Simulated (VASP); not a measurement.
# Cr2B3 (P6/mmm) in VASP: notebook

Runs on Cr2B3. Level: PBE. Tasks: single point.

Everything below comes from runs of VASP 6.6.1. Logs are shortened: lines on timing, memory, paths and dates and some standing lists are left out, and cuts for length are marked.

## 1. The cell of the first run

The structure is hexagonal, space group P6/mmm (No. 191). Conventional cell: a = 3.991 Å, b = 3.991 Å, c = 3.613 Å, α = 90.00°, β = 90.00°, γ = 120.00°. Cr (site symmetry -6m2) has 6 B at 2.14 Å and 3 Cr at 2.30 Å within 2.8 Å. B (site symmetry mmm) has 4 B at 2.00 Å and 4 Cr at 2.14 Å within 2.6 Å.

The cell was generated, and may not be a known phase.

## 2. Single point, PBE

Contents of INCAR:

```
  PREC = Accurate
  ENCUT = 700
  EDIFF = 1E-6
  ISMEAR = 0
  SIGMA = 0.1
  LREAL = False
  LASPH = True
  NELM = 120
  ALGO = Normal
  ISIF = 2
  LWAVE = False
  LCHARG = False
  GGA = PE
  NBANDS = 26
  GGA_COMPAT = False
```

Contents of KPOINTS:

```
Automatic mesh
0
Gamma
  6 6 6
```

Contents of POSCAR:

```
Cr2B3
1.0
    3.9910109370      0.0000000000      0.0000000000
   -1.9955054685      3.4563168582      0.0000000000
    0.0000000000      0.0000000000      3.6127107301
Cr B
2 3
Direct
    0.3333333333      0.6666666667      0.0000000000
    0.6666666667      0.3333333333      0.0000000000
    0.5000000000      0.0000000000      0.5000000000
    0.0000000000      0.5000000000      0.5000000000
    0.5000000000      0.5000000000      0.5000000000
```

Potentials or basis: VASP PAW PBE potentials, release 64 (Cr_sv, B).

Run with:

```bash
cat potpaw_PBE.64/Cr_sv/POTCAR potpaw_PBE.64/B/POTCAR > POTCAR
mpirun -np 1 vasp_std > vasp.out
```

OUTCAR:

```text
PREC = Accurate
   ENCUT = 700
   EDIFF = 1E-6
   ISMEAR = 0
   LREAL = False
   LASPH = True
   NELM = 120
   ISIF = 2
   GGA = PE

 ion  position               nearest neighbor table
   1  0.333  0.667  0.000-   3 2.14   3 2.14   4 2.14   4 2.14   5 2.14   5 2.14   2 2.30   2 2.30
                             2 2.30
   2  0.667  0.333  0.000-   3 2.14   3 2.14   4 2.14   4 2.14   5 2.14   5 2.14   1 2.30   1 2.30
                             1 2.30
   3  0.500  0.000  0.500-   4 2.00   5 2.00   5 2.00   4 2.00   1 2.14   2 2.14   1 2.14   2 2.14

   4  0.000  0.500  0.500-   3 2.00   3 2.00   5 2.00   5 2.00   1 2.14   2 2.14   1 2.14   2 2.14

   5  0.500  0.500  0.500-   3 2.00   3 2.00   4 2.00   4 2.00   1 2.14   2 2.14   1 2.14   2 2.14

  LATTYP: Found a hexagonal cell.
 ALAT       =     3.9910109370
 C/A-ratio  =     0.9052119343

  Lattice vectors:

 A1 = (   3.9910109370,   0.0000000000,   0.0000000000)
 A2 = (  -1.9955054685,   3.4563168582,   0.0000000000)
 A3 = (   0.0000000000,   0.0000000000,   3.6127107301)

Analysis of symmetry for initial positions (statically):
=====================================================================
 Subroutine PRICEL returns:
 Original cell was already a primitive cell.

 Routine SETGRP: Setting up the symmetry group for a
 hexagonal supercell.

 Subroutine GETGRP returns: Found 24 space group operations
 (whereof 24 operations were pure point group operations)
 out of a pool of 24 trial point group operations.

The static configuration has the point symmetry D_6h.

Analysis of symmetry for dynamics (positions and initial velocities):
=====================================================================
 Subroutine PRICEL returns:
 Original cell was already a primitive cell.

 Routine SETGRP: Setting up the symmetry group for a
 hexagonal supercell.

 Subroutine GETGRP returns: Found 24 space group operations
 (whereof 24 operations were pure point group operations)
 out of a pool of 24 trial point group operations.

The dynamic configuration has the point symmetry D_6h.

 Subroutine INISYM returns: Found 24 space group operations
 (whereof 24 operations are pure point group operations),
 and found     1 'primitive' translations

----------------------------------------------------------------------------------------

                                     Primitive cell

  volume of cell :      49.8344

  direct lattice vectors                    reciprocal lattice vectors
[... 95 lines left out ...]
   EDIFFG = 0.1E-04   stopping-criterion for IOM
   NSW    =      0    number of steps for IOM
   IBRION =     -1    ionic relax: 0-MD 1-quasi-New 2-CG
   NFREE  =      0    steps in history (QN), initial steepest desc. (CG)
   ISIF   =      2    stress and relaxation
   ISYM   =      2    0-nonsym 1-usesym 2-fastsym
   POTIM  = 0.5000    time-step for ionic-motion
   TEBEG  =    0.0;   TEEND  =   0.0 temperature during run
   PSTRESS=    0.0 pullay stress
   NELECT =      37.0000    total number of electrons
   NUPDOWN=      -1.0000    fix difference up-down
   EMIN   =  10.00;   EMAX   =-10.00  energy-range for DOS
   EFERMI =   0.00;   METHOD = LEGACY
   ISMEAR =     0;   SIGMA  =   0.10  broadening in eV -4-tet -1-fermi 0-gaus
   EFERMI_NEDOS =   21; number of points for ismear=-14 and -15
   IALGO  =     38    algorithm
   IMIX   =      4    mixing-type and parameters
     AMIX     =   0.40;   BMIX     =  1.00
     AMIX_MAG =   1.60;   BMIX_MAG =  1.00
  volume/ion in A,a.u.               =       9.97        67.26
  Fermi-wavevector in a.u.,A,eV,Ry     =   1.482400  2.801331 29.898951  2.197511
  Thomas-Fermi vector in A             =   2.596191
   LORBIT       =      0    0 simple, 1 ext, 2 COOP (PROOUT), +10 PAW based schemes
   GGA     = PE    functional components
   LHFCALC =     F    Hartree Fock is set to
   AEXX    =    0.0000 exact exchange contribution
   IVDW    =     0    specifies the selected vdW correction
   LEPSILON=     F    determine dielectric tensor
   LRPA    =     F    only Hartree local field effects (RPA)
 non-spin polarized calculation
 Gauss-broadening in eV      SIGMA  =   0.10
  energy-cutoff  :      700.00
  volume of cell :       49.83
 maximum number of plane-waves:      2128
 NGX is ok and might be reduce to    36
   NGX = 17   NGY = 17   NGZ = 15

 number of electron      37.0000002 magnetization

 Free energy of the ion-electron system (eV)
  ---------------------------------------------------
  ext. energy  EPLUGINS =         0.00000000
  ---------------------------------------------------
  free energy    TOTEN  =       -38.07246697 eV

  energy without entropy =      -38.05724741  energy(sigma->0) =      -38.06485719

 E-fermi :   8.5337     XC(G=0): -12.0049

 val. band max:        8.5228604376   @ k =   0.5000   0.0000   0.5000
 cond. band min:       8.5601911114   @ k =   0.1667  -0.0000   0.3333
 fundamental gap:      0.0373306738
 Fermi energy:         8.5337134935

 k-point     1 :       0.0000    0.0000    0.0000
  band No.  band energies     occupation
      1     -63.0384      2.00000
      2     -62.7605      2.00000
      3     -34.5982      2.00000
      4     -34.5982      2.00000
      5     -34.5060      2.00000
      6     -34.2756      2.00000
[... 685 lines left out ...]
     25      11.7482      0.00000
     26      14.3289      0.00000

 [... further k-points ...]

------------------------ aborting loop because EDIFF is reached ----------------------------------------

  FORCE on cell =-STRESS in cart. coord.  units (eV):
  Direction    XX          YY          ZZ          XY          YZ          ZX
  --------------------------------------------------------------------------------------
  -------------------------------------------------------------------------------------
  Total       -0.0535180     -0.0535180     -0.1589292      0.0000000      0.0000000      0.0000000
  in kB       -1.7206026     -1.7206026     -5.1095743      0.0000000      0.0000000      0.0000000
  external PRESSURE =      -2.8502598 kB  Pullay stress =       0.0000000 kB

 VOLUME and BASIS-vectors are now :
 -----------------------------------------------------------------------------
  energy-cutoff  :      700.00
  volume of cell :       49.83
      direct lattice vectors                 reciprocal lattice vectors
     3.991010937  0.000000000  0.000000000     0.250563082  0.144662663  0.000000000
    -1.995505468  3.456316858  0.000000000     0.000000000  0.289325325  0.000000000
     0.000000000  0.000000000  3.612710730     0.000000000  0.000000000  0.276800462

 POSITION                                       TOTAL-FORCE (eV/Angst)
 -----------------------------------------------------------------------------------
     -0.00000      2.30421      0.00000         0.000000      0.000000      0.000000
      1.99551      1.15211      0.00000        -0.000000     -0.000000      0.000000
      1.99551      0.00000      1.80636        -0.000000      0.000000      0.000000
     -0.99775      1.72816      1.80636        -0.000000      0.000000      0.000000
      0.99775      1.72816      1.80636        -0.000000      0.000000      0.000000
 -----------------------------------------------------------------------------------
    total drift:                               -0.000000      0.000000      0.000000

  FREE ENERGIE OF THE ION-ELECTRON SYSTEM (eV)
  ---------------------------------------------------
  free  energy   TOTEN  =       -38.0724669694 eV

  energy  without entropy=      -38.0572474116  energy(sigma->0) =      -38.06485719
```

OSZICAR:

```text
N       E                     dE             d eps       ncg     rms          rms(c)
DAV:   1     0.665038063552E+03    0.66504E+03   -0.22825E+04  1820   0.513E+03
DAV:   2     0.176096273018E+02   -0.64743E+03   -0.62948E+03  1836   0.968E+02
DAV:   3    -0.380373303738E+02   -0.55647E+02   -0.54367E+02  2156   0.277E+02
DAV:   4    -0.435547748133E+02   -0.55174E+01   -0.54827E+01  2734   0.708E+01
DAV:   5    -0.450262783396E+02   -0.14715E+01   -0.14706E+01  2426   0.239E+01    0.298E+01
DAV:   6    -0.461923344502E+02   -0.11661E+01   -0.12324E+02  2460   0.160E+02    0.286E+01
DAV:   7    -0.381071180303E+02    0.80852E+01   -0.72236E+01  2654   0.109E+02    0.560E+00
DAV:   8    -0.380692113440E+02    0.37907E-01   -0.19565E+00  2518   0.150E+01    0.426E+00
DAV:   9    -0.380789449546E+02   -0.97336E-02   -0.59899E-01  2844   0.943E+00    0.194E+00
DAV:  10    -0.380713592431E+02    0.75857E-02   -0.14208E-01  2808   0.523E+00    0.469E-01
DAV:  11    -0.380730391668E+02   -0.16799E-02   -0.10926E-02  2668   0.131E+00    0.326E-01
DAV:  12    -0.380724465799E+02    0.59259E-03   -0.39634E-03  2776   0.976E-01    0.117E-01
DAV:  13    -0.380724673478E+02   -0.20768E-04   -0.16600E-04  2134   0.124E-01    0.253E-02
DAV:  14    -0.380724665521E+02    0.79567E-06   -0.27062E-05  2694   0.654E-02    0.110E-02
DAV:  15    -0.380724669694E+02   -0.41737E-06   -0.25719E-06  1354   0.147E-02
   1 F= -.38072467E+02 E0= -.38064857E+02  d E =-.152196E-01
```

Run time: 54 s. Hardware: 1 thread of AMD EPYC 7R13 (Zen 3), shared host; peak memory 0.18 GiB.

What came out:

* Free energy: -38.0725 eV
* Pressure: -0.3 GPa
* Band gap on the k mesh: zero (an odd number of electrons rules out a gap without spin polarisation)

Caveat: an odd number of electrons without spin polarisation forces a metal; a magnetic or distorted state may lie lower; the run has no spin polarisation.

(Part 1 of 2 ends here.)

The gap in the log of VASP goes by the Fermi energy; the results here count the filled bands.